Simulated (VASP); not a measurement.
# CdF2 (R-3m) in VASP: notebook

CdF2 is run at these levels: PBE; tasks: single point.

All numbers are computed with VASP 6.6.1; they aren't measurements. Logs are shortened: lines on timing, memory, paths and dates and some standing lists are left out, and cuts for length are marked.

### 1 The cell of the first run

It takes space group R-3m (No. 166, trigonal). The conventional cell has a = 3.889 Å, b = 3.889 Å, c = 9.450 Å, α = 90.00°, β = 90.00°, γ = 120.00°. Within 3.1 Å of F (site symmetry 3m) lie 4 Cd at 2.36 to 2.38 Å and 6 F at 2.74 Å. Within 3.1 Å of Cd (site symmetry -3m) lie 8 F at 2.36 to 2.38 Å.

### 2 Single point, PBE

File INCAR:

```
SYSTEM = CdF2
PREC     = Accurate       ! precision mode
ENCUT    = 520            ! plane-wave cutoff, eV
EDIFF    = 1E-7           ! SCF threshold, eV
ISMEAR   = 0              ! smearing method
SIGMA    = 0.01           ! smearing width, eV
LREAL    = .False.        ! projectors in reciprocal space
LASPH    = .True.         ! aspherical terms in the spheres
NELM     = 80             ! most SCF steps
ALGO     = Normal         ! electronic algorithm
ISIF     = 2              ! what is computed and relaxed
LWAVE    = .False.        ! write WAVECAR
LCHARG   = .False.        ! write CHGCAR
GGA      = PE             ! functional
NBANDS   = 49             ! bands
```

File KPOINTS:

```
regular mesh
0
Gamma
  8 8 4
  0 0 0
```

File POSCAR:

```
CdF2
1.0
    3.8890000000      0.0000000000      0.0000000000
   -1.9445000000      3.3679727953      0.0000000000
    0.0000000000      0.0000000000      9.4498207963
F Cd
6 3
Direct
    0.0000000000      0.0000000000      0.0001964199
    0.6666666667      0.3333333333      0.1664702468
    0.3333333333      0.6666666667      0.3335297532
    0.0000000000      0.0000000000      0.4998035801
    0.6666666667      0.3333333333      0.6668630865
    0.3333333333      0.6666666667      0.8331369135
    0.3333333333      0.6666666667      0.0833333333
    0.6666666667      0.3333333333      0.4166666667
    0.0000000000      0.0000000000      0.7500000000
```

Potentials or basis: VASP PAW PBE potentials, release 64 (F, Cd).

On the command line:

```sh
cat potpaw_PBE.64/F/POTCAR potpaw_PBE.64/Cd/POTCAR > POTCAR
mpirun -np 1 vasp_std > vasp.out
```

OUTCAR:

```text
SYSTEM = CdF2
   PREC = Accurate
   ENCUT = 520
   EDIFF = 1E-7
   ISMEAR = 0
   LREAL = .False.
   LASPH = .True.
   NELM = 80
   ISIF = 2
   GGA = PE

 ion  position               nearest neighbor table
   1  0.000  0.000  0.000-   9 2.36   7 2.38   7 2.38   7 2.38
   2  0.667  0.333  0.166-   8 2.36   7 2.38   7 2.38   7 2.38
   3  0.333  0.667  0.334-   7 2.36   8 2.38   8 2.38   8 2.38
   4  0.000  0.000  0.500-   9 2.36   8 2.38   8 2.38   8 2.38
   5  0.667  0.333  0.667-   8 2.36   9 2.38   9 2.38   9 2.38
   6  0.333  0.667  0.833-   7 2.36   9 2.38   9 2.38   9 2.38
   7  0.333  0.667  0.083-   6 2.36   3 2.36   1 2.38   2 2.38   1 2.38   2 2.38   1 2.38   2 2.38

   8  0.667  0.333  0.417-   5 2.36   2 2.36   4 2.38   3 2.38   4 2.38   3 2.38   4 2.38   3 2.38

   9  0.000  0.000  0.750-   1 2.36   4 2.36   5 2.38   6 2.38   6 2.38   5 2.38   5 2.38   6 2.38

  LATTYP: Found a hexagonal cell.
 ALAT       =     3.8890000000
 C/A-ratio  =     2.4298844938

  Lattice vectors:

 A1 = (   3.8890000000,   0.0000000000,   0.0000000000)
 A2 = (  -1.9445000000,   3.3679727953,   0.0000000000)
 A3 = (   0.0000000000,   0.0000000000,   9.4498207963)

Analysis of symmetry for initial positions (statically):
=====================================================================
 Subroutine PRICEL returns following result:

  LATTYP: Found a trigonal (rhomboedric) cell.
 ALAT       =     3.8682766204
 COS(alpha) =     0.4946283857

  Lattice vectors:

 A1 = (   1.9444999996,   1.1226575987,  -3.1499402661)
 A2 = (   0.0000000002,  -2.2453151970,  -3.1499402651)
 A3 = (  -1.9444999998,   1.1226575983,  -3.1499402651)

   3 primitive cells build up your supercell.

 Routine SETGRP: Setting up the symmetry group for a
 hexagonal supercell.

 Subroutine GETGRP returns: Found 12 space group operations
 (whereof  6 operations were pure point group operations)
 out of a pool of 24 trial point group operations.

The static configuration has the point symmetry C_3v.
 The point group associated with its full space group is D_3d.

Analysis of symmetry for dynamics (positions and initial velocities):
=====================================================================
 Subroutine PRICEL returns following result:

  LATTYP: Found a trigonal (rhomboedric) cell.
 ALAT       =     3.8682766204
 COS(alpha) =     0.4946283857

  Lattice vectors:

 A1 = (   1.9444999996,   1.1226575987,  -3.1499402661)
 A2 = (   0.0000000002,  -2.2453151970,  -3.1499402651)
 A3 = (  -1.9444999998,   1.1226575983,  -3.1499402651)

   3 primitive cells build up your supercell.

 Routine SETGRP: Setting up the symmetry group for a
 hexagonal supercell.

 Subroutine GETGRP returns: Found 12 space group operations
 (whereof  6 operations were pure point group operations)
 out of a pool of 24 trial point group operations.

The dynamic configuration has the point symmetry C_3v.
 The point group associated with its full space group is D_3d.

 Subroutine INISYM returns: Found 12 space group operations
 (whereof  6 operations are pure point group operations),
 and found     3 'primitive' translations

----------------------------------------------------------------------------------------

                                     Primitive cell

  volume of cell :      41.2581

  direct lattice vectors                    reciprocal lattice vectors
     1.944500000  1.122657599 -3.149940266     0.257135510  0.148457256 -0.105822113
     0.000000000 -2.245315197 -3.149940265     0.000000000 -0.296914512 -0.105822113
    -1.944500000  1.122657598 -3.149940265    -0.257135510  0.148457256 -0.105822113

  length of vectors
     3.868276620  3.868276620  3.868276620     0.315208736  0.315208736  0.315208736

  position of ions in fractional coordinates (direct lattice)
     0.999803580  0.999803580  0.999803580
     0.500196420  0.500196420  0.500196420
     0.250000000  0.250000000  0.250000000

  ion indices of the primitive-cell ions
   primitive index   ion index
                 1           1
                 2           4
                 3           9

----------------------------------------------------------------------------------------

 KPOINTS: regular mesh

Automatic generation of k-mesh.
 Grid dimensions read from file:
 generate k-points for:    8    8    4

 Generating k-lattice:

  Cartesian coordinates                     Fractional coordinates (reciprocal lattice)
     0.032141939  0.018557157  0.000000000     0.125000000  0.000000000  0.000000000
     0.000000000  0.037114314  0.000000000     0.000000000  0.125000000  0.000000000
     0.000000000  0.000000000  0.026455528     0.000000000  0.000000000  0.250000000

  Length of vectors
     0.037114314  0.037114314  0.026455528

  Shift w.r.t. Gamma in fractional coordinates (k-lattice)
     0.000000000  0.000000000  0.000000000

 Subroutine IBZKPT returns following result:
 ===========================================

 Found     35 irreducible k-points:

 Following reciprocal coordinates:
            Coordinates               Weight
  0.000000  0.000000  0.000000      1.000000
  0.125000 -0.000000  0.000000      6.000000
  0.250000 -0.000000  0.000000      6.000000
  0.375000 -0.000000  0.000000      6.000000
  0.500000 -0.000000  0.000000      3.000000
  0.125000  0.125000  0.000000      6.000000
[... 16 lines left out ...]
 -0.125000  0.500000  0.250000     12.000000
  0.250000  0.250000  0.250000     12.000000
 [... further k-points ...]
   k-points           NKPTS =     35   k-points in BZ     NKDIM =     35   number of bands    NBANDS=     49
   number of dos      NEDOS =    301   number of ions     NIONS =      9
   total plane-waves  NPLWV =  63000
   dimension x,y,z NGX =    30 NGY =   30 NGZ =   70
   dimension x,y,z NGXF=    60 NGYF=   60 NGZF=  140
   ions per type =               6   3
   NGX,Y,Z   is equivalent  to a cutoff of  12.82, 12.82, 12.31 a.u.
   NGXF,Y,Z  is equivalent  to a cutoff of  25.65, 25.65, 24.63 a.u.
 SYSTEM =  CdF2
   PREC   = accura    normal or accurate (medium, high low for compatibility)
   ISTART =      0    job   : 0-new  1-cont  2-samecut
   ICHARG =      2    charge: 1-file 2-atom 10-const
   ISPIN  =      1    spin polarized calculation?
   LNONCOLLINEAR =      F non collinear calculations
   LSORBIT =      F    spin-orbit coupling
   LASPH  =      T    aspherical Exc in radial PAW
   ENCUT  =  520.0 eV  38.22 Ry    6.18 a.u.   7.23  7.23 17.57*2*pi/ulx,y,z
   NELM   =     80;   NELMIN=  2; NELMDL= -5     # of ELM steps
   EDIFF  = 0.1E-06   stopping-criterion for ELM
   LREAL  =      F    real-space projection
   EDIFFG = 0.1E-05   stopping-criterion for IOM
   NSW    =      0    number of steps for IOM
   IBRION =     -1    ionic relax: 0-MD 1-quasi-New 2-CG
   NFREE  =      0    steps in history (QN), initial steepest desc. (CG)
   ISIF   =      2    stress and relaxation
   ISYM   =      2    0-nonsym 1-usesym 2-fastsym
   POTIM  = 0.5000    time-step for ionic-motion
   TEBEG  =    0.0;   TEEND  =   0.0 temperature during run
   PSTRESS=    0.0 pullay stress
   NELECT =      78.0000    total number of electrons
   NUPDOWN=      -1.0000    fix difference up-down
   EMIN   =  10.00;   EMAX   =-10.00  energy-range for DOS
   EFERMI =   0.00;   METHOD = LEGACY
   ISMEAR =     0;   SIGMA  =   0.01  broadening in eV -4-tet -1-fermi 0-gaus
   EFERMI_NEDOS =   21; number of points for ismear=-14 and -15
   IALGO  =     38    algorithm
   IMIX   =      4    mixing-type and parameters
     AMIX     =   0.40;   BMIX     =  1.00
     AMIX_MAG =   1.60;   BMIX_MAG =  1.00
  volume/ion in A,a.u.               =      13.75        92.81
  Fermi-wavevector in a.u.,A,eV,Ry     =   1.403556  2.652336 26.803052  1.969969
  Thomas-Fermi vector in A             =   2.526206
   LORBIT       =      0    0 simple, 1 ext, 2 COOP (PROOUT), +10 PAW based schemes
   GGA     = PE    functional components
   LHFCALC =     F    Hartree Fock is set to
   AEXX    =    0.0000 exact exchange contribution
   IVDW    =     0    specifies the selected vdW correction
   LEPSILON=     F    determine dielectric tensor
   LRPA    =     F    only Hartree local field effects (RPA)
 non-spin polarized calculation
 Gauss-broadening in eV      SIGMA  =   0.01
  energy-cutoff  :      520.00
  volume of cell :      123.77
 maximum number of plane-waves:      3361
 NGX is ok and might be reduce to    30
   NGX = 15   NGY = 15   NGZ = 35

 number of electron      77.9999956 magnetization

 Free energy of the ion-electron system (eV)
  ---------------------------------------------------
  ext. energy  EPLUGINS =         0.00000000
  ---------------------------------------------------
  free energy    TOTEN  =       -32.71635637 eV

  energy without entropy =      -32.71635637  energy(sigma->0) =      -32.71635637

 E-fermi :  -1.6376     XC(G=0): -10.1236

 val. band max:       -1.6987350588   @ k =   0.2500   0.2500   0.5000
 cond. band min:       1.1802137272   @ k =   0.0000   0.0000   0.0000
 fundamental gap:      2.8789487860
 Fermi energy:        -1.6376164940

 k-point     1 :       0.0000    0.0000    0.0000
  band No.  band energies     occupation
      1     -22.2216      2.00000
      2     -21.9542      2.00000
      3     -21.9542      2.00000
      4     -21.4939      2.00000
      5     -21.4939      2.00000
      6     -21.2579      2.00000
[... 41 lines left out ...]
     48      11.8477      0.00000
     49      11.8477      0.00000

 k-point     2 :       0.1250   -0.0000    0.0000
  band No.  band energies     occupation
      1     -22.1835      2.00000
      2     -21.9334      2.00000
      3     -21.9310      2.00000
      4     -21.5111      2.00000
      5     -21.5077      2.00000
      6     -21.2921      2.00000
[... 1136 lines left out ...]
 k-point    24 :       0.2500    0.2500    0.2500
  band No.  band energies     occupation
      1     -21.8591      2.00000
      2     -21.8040      2.00000
      3     -21.7324      2.00000
      4     -21.6706      2.00000
      5     -21.6127      2.00000
      6     -21.5706      2.00000
[... 41 lines left out ...]
     48      10.6651      0.00000
     49      10.7340      0.00000

 [... further k-points ...]

------------------------ aborting loop because EDIFF is reached ----------------------------------------

  FORCE on cell =-STRESS in cart. coord.  units (eV):
  Direction    XX          YY          ZZ          XY          YZ          ZX
  --------------------------------------------------------------------------------------
  -------------------------------------------------------------------------------------
  Total        0.1745852      0.1745852      0.4096107      0.0000000     -0.0000000      0.0000000
  in kB        2.2598936      2.2598936      5.3021478      0.0000000     -0.0000000      0.0000000
  external PRESSURE =       3.2739784 kB  Pullay stress =       0.0000000 kB

 VOLUME and BASIS-vectors are now :
 -----------------------------------------------------------------------------
  energy-cutoff  :      520.00
  volume of cell :      123.77
      direct lattice vectors                 reciprocal lattice vectors
     3.889000000  0.000000000  0.000000000     0.257135510  0.148457256  0.000000000
    -1.944500000  3.367972795  0.000000000     0.000000000  0.296914512  0.000000000
     0.000000000  0.000000000  9.449820796     0.000000000  0.000000000  0.105822113

 POSITION                                       TOTAL-FORCE (eV/Angst)
 -----------------------------------------------------------------------------------
      0.00000      0.00000      0.00186         0.000000     -0.000000      0.002994
      1.94450      1.12266      1.57311        -0.000000      0.000000     -0.002994
     -0.00000      2.24532      3.15180        -0.000000     -0.000000      0.002994
      0.00000      0.00000      4.72305         0.000000      0.000000     -0.002994
      1.94450      1.12266      6.30174         0.000000     -0.000000      0.002994
     -0.00000      2.24532      7.87299         0.000000      0.000000     -0.002994
     -0.00000      2.24532      0.78749        -0.000000      0.000000     -0.000000
      1.94450      1.12266      3.93743        -0.000000      0.000000     -0.000000
      0.00000      0.00000      7.08737        -0.000000      0.000000     -0.000000
 -----------------------------------------------------------------------------------
    total drift:                               -0.000000      0.000000     -0.000000

  FREE ENERGIE OF THE ION-ELECTRON SYSTEM (eV)
  ---------------------------------------------------
  free  energy   TOTEN  =       -32.7163563701 eV

  energy  without entropy=      -32.7163563701  energy(sigma->0) =      -32.71635637
```

Wall time 1.8 min (1 thread of AMD EPYC 9R45 (Zen 5), shared host); peak memory 0.29 GiB.

Results:

```
Free energy            : -32.7164 eV
Pressure               : 0.3 GPa
Band gap on the k mesh : 2.88 eV
```

Forces on the atoms (eV/Å):
```
F    0.000  0.000  0.003
F    0.000  0.000 -0.003
F    0.000  0.000  0.003
F    0.000  0.000 -0.003
F    0.000  0.000  0.003
F    0.000  0.000 -0.003
Cd   0.000  0.000  0.000
Cd   0.000  0.000  0.000
Cd   0.000  0.000  0.000
```

(Part 1 of 2 ends here.)
